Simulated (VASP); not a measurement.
# CsLiBr2 (CuAu-ordered zincblende type (invented)) (Pmm2) in VASP: single point with PBE

Aim: the single point of CsLiBr2 (CuAu-ordered zincblende type (invented)) with PBE.

Program: VASP 6.6.1. These are calculated values, not measurements. Logs are shortened: lines on timing, memory, paths and dates and some standing lists are left out, and cuts for length are marked.

## (1) The cell of the first run

Symmetry: Pmm2, No. 25, orthorhombic system. Conventional cell: a = 4.802 Å, b = 4.826 Å, c = 7.307 Å, α = 90.00°, β = 90.00°, γ = 90.00°. Within 3.5 Å of Li (site symmetry mm2) lie 4 Br at 2.67 Å. Cs (site symmetry mm2) has 4 Br at 3.47 Å within 4.6 Å. Br (site symmetry mm2) has 2 Li at 2.67 Å and 2 Cs at 3.47 Å within 3.5 Å. Br (site symmetry mm2) has 2 Li at 2.67 Å and 2 Cs at 3.47 Å within 3.5 Å.

## (2) Single point, PBE (strain xx of +0.005, then relaxed in part)

Input file INCAR:

```
SYSTEM = CsLiBr2
PREC     = Accurate       ! precision mode
ENCUT    = 520            ! plane-wave cutoff, eV
EDIFF    = 1E-6           ! SCF threshold, eV
ISMEAR   = 0              ! smearing method
SIGMA    = 0.01           ! smearing width, eV
LREAL    = .FALSE.        ! projectors in reciprocal space
LASPH    = .TRUE.         ! aspherical terms in the spheres
NELM     = 100            ! most SCF steps
ALGO     = Normal         ! electronic algorithm
ISIF     = 2              ! what is computed and relaxed
LWAVE    = .FALSE.        ! write WAVECAR
LCHARG   = .FALSE.        ! write CHGCAR
GGA      = PE             ! functional
NBANDS   = 21             ! bands
```

Input file KPOINTS:

```
Automatic mesh
0
G
  4 4 2
  0 0 0
```

Input file POSCAR:

```
CsLiBr2
1.0
    4.8261638293      0.0000000000      0.0000000000
    0.0000000000      4.8021530640      0.0000000000
    0.0000000000      0.0000000000      7.3065154460
Li Cs Br
1 1 2
Direct
    0.0000000000      0.0000000000     -0.0001746053
    0.5000000000      0.5000000000      0.4995254651
    0.0000000000      0.5000000000      0.1586292573
    0.5000000000      0.0000000000      0.8420198828
```

Potentials or basis: VASP PAW PBE potentials, release 64 (Li_sv, Cs_sv, Br).

Launch:

```
$ cat potpaw_PBE.64/Li_sv/POTCAR potpaw_PBE.64/Cs_sv/POTCAR potpaw_PBE.64/Br/POTCAR > POTCAR
$ mpirun -np 1 vasp_std > vasp.out
```

OUTCAR:

```text
SYSTEM = CsLiBr2
   PREC = Accurate
   ENCUT = 520
   EDIFF = 1E-6
   ISMEAR = 0
   LREAL = .FALSE.
   LASPH = .TRUE.
   NELM = 100
   ISIF = 2
   GGA = PE

 ion  position               nearest neighbor table
   1  0.000  0.000  1.000-   3 2.67   3 2.67   4 2.67   4 2.67
   2  0.500  0.500  0.500-
   3  0.000  0.500  0.159-   1 2.67   1 2.67
   4  0.500  0.000  0.842-   1 2.67   1 2.67

  LATTYP: Found a simple orthorhombic cell.
 ALAT       =     4.8021530640
 B/A-ratio  =     1.0050000000
 C/A-ratio  =     1.5215082378

  Lattice vectors:

 A1 = (   0.0000000000,  -4.8021530640,   0.0000000000)
 A2 = (   4.8261638293,   0.0000000000,   0.0000000000)
 A3 = (   0.0000000000,   0.0000000000,   7.3065154460)

Analysis of symmetry for initial positions (statically):
=====================================================================
 Subroutine PRICEL returns:
 Original cell was already a primitive cell.

 Routine SETGRP: Setting up the symmetry group for a
 simple orthorhombic supercell.

 Subroutine GETGRP returns: Found  4 space group operations
 (whereof  4 operations were pure point group operations)
 out of a pool of  8 trial point group operations.

The static configuration has the point symmetry C_2v.

Analysis of symmetry for dynamics (positions and initial velocities):
=====================================================================
 Subroutine PRICEL returns:
 Original cell was already a primitive cell.

 Routine SETGRP: Setting up the symmetry group for a
 simple orthorhombic supercell.

 Subroutine GETGRP returns: Found  4 space group operations
 (whereof  4 operations were pure point group operations)
 out of a pool of  8 trial point group operations.

The dynamic configuration has the point symmetry C_2v.

 Subroutine INISYM returns: Found  4 space group operations
 (whereof  4 operations are pure point group operations),
 and found     1 'primitive' translations

----------------------------------------------------------------------------------------

                                     Primitive cell

  volume of cell :     169.3356

  direct lattice vectors                    reciprocal lattice vectors
     4.826163829  0.000000000  0.000000000     0.207203907  0.000000000  0.000000000
     0.000000000  4.802153064  0.000000000     0.000000000  0.208239926  0.000000000
     0.000000000  0.000000000  7.306515446     0.000000000  0.000000000  0.136864146

  length of vectors
     4.826163829  4.802153064  7.306515446     0.207203907  0.208239926  0.136864146

  position of ions in fractional coordinates (direct lattice)
     0.000000000  0.000000000  0.999825395
     0.500000000  0.500000000  0.499525465
     0.000000000  0.500000000  0.158629257
     0.500000000  0.000000000  0.842019883

  ion indices of the primitive-cell ions
   primitive index   ion index
                 1           1
                 2           2
                 3           3
                 4           4

----------------------------------------------------------------------------------------

 KPOINTS: Automatic mesh

Automatic generation of k-mesh.
 Grid dimensions read from file:
 generate k-points for:    4    4    2

 Generating k-lattice:

  Cartesian coordinates                     Fractional coordinates (reciprocal lattice)
     0.051800977  0.000000000  0.000000000     0.250000000  0.000000000  0.000000000
     0.000000000  0.052059982  0.000000000     0.000000000  0.250000000  0.000000000
     0.000000000  0.000000000  0.068432073     0.000000000  0.000000000  0.500000000

  Length of vectors
     0.051800977  0.052059982  0.068432073

  Shift w.r.t. Gamma in fractional coordinates (k-lattice)
     0.000000000  0.000000000  0.000000000

 Subroutine IBZKPT returns following result:
 ===========================================

 Found     18 irreducible k-points:

 Following reciprocal coordinates:
            Coordinates               Weight
  0.000000  0.000000  0.000000      1.000000
  0.250000  0.000000  0.000000      2.000000
  0.500000  0.000000  0.000000      1.000000
  0.000000  0.250000  0.000000      2.000000
  0.250000  0.250000  0.000000      4.000000
  0.500000  0.250000  0.000000      2.000000
[... 10 lines left out ...]
  0.250000  0.500000  0.500000      2.000000
  0.500000  0.500000  0.500000      1.000000
   k-points           NKPTS =     18   k-points in BZ     NKDIM =     18   number of bands    NBANDS=     21
   number of dos      NEDOS =    301   number of ions     NIONS =      4
   total plane-waves  NPLWV =  69984
   dimension x,y,z NGX =    36 NGY =   36 NGZ =   54
   dimension x,y,z NGXF=    72 NGYF=   72 NGZF=  108
   ions per type =               1   1   2
   NGX,Y,Z   is equivalent  to a cutoff of  12.40, 12.46, 12.29 a.u.
   NGXF,Y,Z  is equivalent  to a cutoff of  24.80, 24.93, 24.57 a.u.
 SYSTEM =  CsLiBr2
   PREC   = accura    normal or accurate (medium, high low for compatibility)
   ISTART =      0    job   : 0-new  1-cont  2-samecut
   ICHARG =      2    charge: 1-file 2-atom 10-const
   ISPIN  =      1    spin polarized calculation?
   LNONCOLLINEAR =      F non collinear calculations
   LSORBIT =      F    spin-orbit coupling
   LASPH  =      T    aspherical Exc in radial PAW
   ENCUT  =  520.0 eV  38.22 Ry    6.18 a.u.   8.97  8.93 13.59*2*pi/ulx,y,z
   NELM   =    100;   NELMIN=  2; NELMDL= -5     # of ELM steps
   EDIFF  = 0.1E-05   stopping-criterion for ELM
   LREAL  =      F    real-space projection
   EDIFFG = 0.1E-04   stopping-criterion for IOM
   NSW    =      0    number of steps for IOM
   IBRION =     -1    ionic relax: 0-MD 1-quasi-New 2-CG
   NFREE  =      0    steps in history (QN), initial steepest desc. (CG)
   ISIF   =      2    stress and relaxation
   ISYM   =      2    0-nonsym 1-usesym 2-fastsym
   POTIM  = 0.5000    time-step for ionic-motion
   TEBEG  =    0.0;   TEEND  =   0.0 temperature during run
   PSTRESS=    0.0 pullay stress
   NELECT =      26.0000    total number of electrons
   NUPDOWN=      -1.0000    fix difference up-down
   EMIN   =  10.00;   EMAX   =-10.00  energy-range for DOS
   EFERMI =   0.00;   METHOD = LEGACY
   ISMEAR =     0;   SIGMA  =   0.01  broadening in eV -4-tet -1-fermi 0-gaus
   EFERMI_NEDOS =   21; number of points for ismear=-14 and -15
   IALGO  =     38    algorithm
   IMIX   =      4    mixing-type and parameters
     AMIX     =   0.40;   BMIX     =  1.00
     AMIX_MAG =   1.60;   BMIX_MAG =  1.00
  volume/ion in A,a.u.               =      42.33       285.68
  Fermi-wavevector in a.u.,A,eV,Ry     =   0.876630  1.656591 10.455815  0.768481
  Thomas-Fermi vector in A             =   1.996467
   LORBIT       =      0    0 simple, 1 ext, 2 COOP (PROOUT), +10 PAW based schemes
   GGA     = PE    functional components
   LHFCALC =     F    Hartree Fock is set to
   AEXX    =    0.0000 exact exchange contribution
   IVDW    =     0    specifies the selected vdW correction
   LEPSILON=     F    determine dielectric tensor
   LRPA    =     F    only Hartree local field effects (RPA)
 non-spin polarized calculation
 Gauss-broadening in eV      SIGMA  =   0.01
  energy-cutoff  :      520.00
  volume of cell :      169.34
 maximum number of plane-waves:      4632
 NGX is ok and might be reduce to    36
   NGX = 17   NGY = 17   NGZ = 27

 number of electron      25.9999988 magnetization

 Free energy of the ion-electron system (eV)
  ---------------------------------------------------
  ext. energy  EPLUGINS =         0.00000000
  ---------------------------------------------------
  free energy    TOTEN  =       -12.31932916 eV

  energy without entropy =      -12.31932916  energy(sigma->0) =      -12.31932916

 E-fermi :  -1.4702     XC(G=0):  -6.5855

 val. band max:       -1.5311901155   @ k =   0.5000   0.5000   0.0000
 cond. band min:       1.9563628745   @ k =   0.0000   0.0000   0.0000
 fundamental gap:      3.4875529899
 Fermi energy:        -1.4702492704

 k-point     1 :       0.0000    0.0000    0.0000
  band No.  band energies     occupation
      1     -46.0656      2.00000
      2     -21.6343      2.00000
      3     -14.1679      2.00000
      4     -14.0219      2.00000
      5      -8.4539      2.00000
      6      -8.4494      2.00000
[... 13 lines left out ...]
     20       6.3410      0.00000
     21       6.5239      0.00000

 k-point     2 :       0.2500    0.0000    0.0000
  band No.  band energies     occupation
      1     -46.0656      2.00000
      2     -21.6277      2.00000
      3     -14.1418      2.00000
      4     -14.0372      2.00000
      5      -8.5585      2.00000
      6      -8.4375      2.00000
[... 13 lines left out ...]
     20       6.2781      0.00000
     21       6.7078      0.00000

 k-point     3 :       0.5000    0.0000    0.0000
  band No.  band energies     occupation
      1     -46.0656      2.00000
      2     -21.6210      2.00000
      3     -14.0931      2.00000
      4     -14.0752      2.00000
      5      -8.6513      2.00000
      6      -8.4256      2.00000
[... 13 lines left out ...]
     20       6.6986      0.00000
     21       6.7838      0.00000
[... 313 lines left out ...]
 k-point    17 :       0.2500    0.5000    0.5000
  band No.  band energies     occupation
      1     -46.0656      2.00000
      2     -21.6137      2.00000
      3     -14.0824      2.00000
      4     -14.0727      2.00000
      5      -8.6498      2.00000
      6      -8.5335      2.00000
[... 13 lines left out ...]
     20       7.1742      0.00000
     21       7.2529      0.00000

 k-point    18 :       0.5000    0.5000    0.5000
  band No.  band energies     occupation
      1     -46.0656      2.00000
      2     -21.6072      2.00000
      3     -14.0776      2.00000
      4     -14.0657      2.00000
      5      -8.6328      2.00000
      6      -8.6251      2.00000
[... 13 lines left out ...]
     20       7.0764      0.00000
     21       7.4176      0.00000

------------------------ aborting loop because EDIFF is reached ----------------------------------------

  FORCE on cell =-STRESS in cart. coord.  units (eV):
  Direction    XX          YY          ZZ          XY          YZ          ZX
  --------------------------------------------------------------------------------------
  -------------------------------------------------------------------------------------
  Total       -0.0452574     -0.0015472     -0.0121945      0.0000000      0.0000000      0.0000000
  in kB       -0.4282050     -0.0146386     -0.1153785      0.0000000      0.0000000      0.0000000
  external PRESSURE =      -0.1860740 kB  Pullay stress =       0.0000000 kB

 VOLUME and BASIS-vectors are now :
 -----------------------------------------------------------------------------
  energy-cutoff  :      520.00
  volume of cell :      169.34
      direct lattice vectors                 reciprocal lattice vectors
     4.826163829  0.000000000  0.000000000     0.207203907  0.000000000  0.000000000
     0.000000000  4.802153064  0.000000000     0.000000000  0.208239926  0.000000000
     0.000000000  0.000000000  7.306515446     0.000000000  0.000000000  0.136864146

 POSITION                                       TOTAL-FORCE (eV/Angst)
 -----------------------------------------------------------------------------------
      0.00000      0.00000      7.30524         0.000000      0.000000      0.000344
      2.41308      2.40108      3.64979         0.000000      0.000000     -0.000269
      0.00000      2.40108      1.15903         0.000000      0.000000     -0.006269
      2.41308      0.00000      6.15223         0.000000      0.000000      0.006194
 -----------------------------------------------------------------------------------
    total drift:                                0.000000      0.000000      0.000460

  FREE ENERGIE OF THE ION-ELECTRON SYSTEM (eV)
  ---------------------------------------------------
  free  energy   TOTEN  =       -12.3193291559 eV

  energy  without entropy=      -12.3193291559  energy(sigma->0) =      -12.31932916
```

Run time: 1.8 min. Hardware: 1 thread of Intel Xeon 8259CL, shared host; peak memory 0.26 GiB.

What came out:

- Free energy: -12.3193 eV
- Largest force: 0.006 eV/Å
- Band gap on the k mesh: 3.49 eV (least direct gap 3.77 eV)

Forces on the atoms (eV/Å):
```
Li   0.000  0.000  0.000
Cs   0.000  0.000  0.000
Br   0.000  0.000 -0.006
Br   0.000  0.000  0.006
```

Levels at points of the mesh, in eV from the valence-band top:
| k point | band 11 | band 12 | band 13 | band 14 | band 15 | band 16 |
| --- | --- | --- | --- | --- | --- | --- |
| (0.00, 0.00, 0.00) | -0.47 | -0.30 | -0.28 | 3.49 | 4.80 | 5.85 |
| (0.50, 0.00, 0.00) | -0.44 | -0.42 | -0.34 | 5.11 | 5.79 | 5.94 |
| (0.00, 0.50, 0.00) | -0.44 | -0.42 | -0.36 | 5.13 | 5.80 | 5.94 |
| (0.50, 0.50, 0.00) | -0.79 | -0.78 | 0.00 | 4.82 | 5.96 | 5.96 |
| (0.00, 0.00, 0.50) | -0.77 | -0.21 | -0.20 | 4.25 | 5.13 | 5.83 |
| (0.50, 0.00, 0.50) | -0.53 | -0.35 | -0.16 | 5.43 | 5.50 | 6.23 |
| (0.00, 0.50, 0.50) | -0.53 | -0.37 | -0.17 | 5.43 | 5.53 | 6.22 |
| (0.50, 0.50, 0.50) | -0.74 | -0.73 | -0.37 | 4.93 | 5.56 | 5.57 |

Caveat: the k points lie up to 0.43 Å⁻¹ apart; the cell differs from its parent crystal (strain xx of +0.005, then relaxed in part); the cutoff is under 1.25 times the usual one of these potentials, so pressure, stress and relaxed cells hold a basis-set (Pulay) error; spin-orbit coupling is left out, which moves the levels of the heavy elements. A k mesh can miss the band edges.
